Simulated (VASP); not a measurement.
Input for VASP

KPOINTS:
```
Automatic mesh
0
Gamma
8 8 8
0 0 0
```

**POSCAR**
```
LiH
1
    0.0000000000     2.0808000000     2.0808000000
    2.0808000000     0.0000000000     2.0808000000
    2.0808000000     2.0808000000     0.0000000000
Li H
1 1
Direct
  0.0000000000   0.0000000000   0.0000000000
  0.5000000000   0.5000000000   0.5000000000
```

### INCAR
```
SYSTEM = LiH
PREC = Accurate
ENCUT = 520
EDIFF = 1E-6
NELM = 100
ALGO = Normal
LREAL = .FALSE.
LASPH = .TRUE.
ISMEAR = 0
SIGMA = 0.05
GGA = PE
LWAVE = .FALSE.
LCHARG = .FALSE.
ISIF = 2
LSORBIT = .TRUE.
MAGMOM = 0 0 0 0 0 0
GGA_COMPAT = .FALSE.
```

POTCAR, in this order: Li_sv H (PBE.64 set). Program: vasp_std.

Output of the run:

standard output:
```
 POSCAR found type information on POSCAR LiH
 POSCAR found :  2 types and       2 ions
 Reading from existing POTCAR

 -----------------------------------------------------------------------------
|                                                                             |
|     EEEEEEE  RRRRRR   RRRRRR   OOOOOOO  RRRRRR      ###     ###     ###     |
|     E        R     R  R     R  O     O  R     R     ###     ###     ###     |
|     E        R     R  R     R  O     O  R     R     ###     ###     ###     |
|     EEEEE    RRRRRR   RRRRRR   O     O  RRRRRR       #       #       #      |
|     E        R   R    R   R    O     O  R   R                               |
|     E        R    R   R    R   O     O  R    R      ###     ###     ###     |
|     EEEEEEE  R     R  R     R  OOOOOOO  R     R     ###     ###     ###     |
|                                                                             |
|     ERROR: Noncollinear calculations require that VASP is compiled          |
|     without the flag -DNGXhalf and-DNGZhalf.                                |
|     You probably tried to run a noncollinear calculation                    |
|     (LNONCOLLINEAR=T) with the executable vasp_std. Use vasp_ncl            |
|     instead!                                                                |
|                                                                             |
|       ---->  I REFUSE TO CONTINUE WITH THIS SICK JOB ... BYE!!! <----       |
|                                                                             |
 -----------------------------------------------------------------------------
```

### Question
From input and log, find the fault in this run and mend it.

### Answer
The cause: LSORBIT needs the non-collinear program vasp_ncl. VASP stops with an error: ERROR: Noncollinear calculations require that VASP is compiled without the flag -DNGXhalf and-DNGZhalf. You probably tried to run a noncollinear calculation (LNONCOLLINEAR=T) with the executable vasp_std. Use vasp_ncl instead! ----> I REFUSE TO CONTINUE WITH THIS SICK JOB ... BYE!!! <---- To mend it, run vasp_ncl.

The mended run (PBE GGA with spin-orbit coupling, plane waves, VASP's PBE PAW potentials (set 64)) converges, and its OSZICAR ends with
```
   1 F= -.61048149E+01 E0= -.61048149E+01  d E =-.793046E-13  mag=     0.0000    -0.0000    -0.0000
```

The compound is LiH in the rock salt structure. The cell was not relaxed at this level.
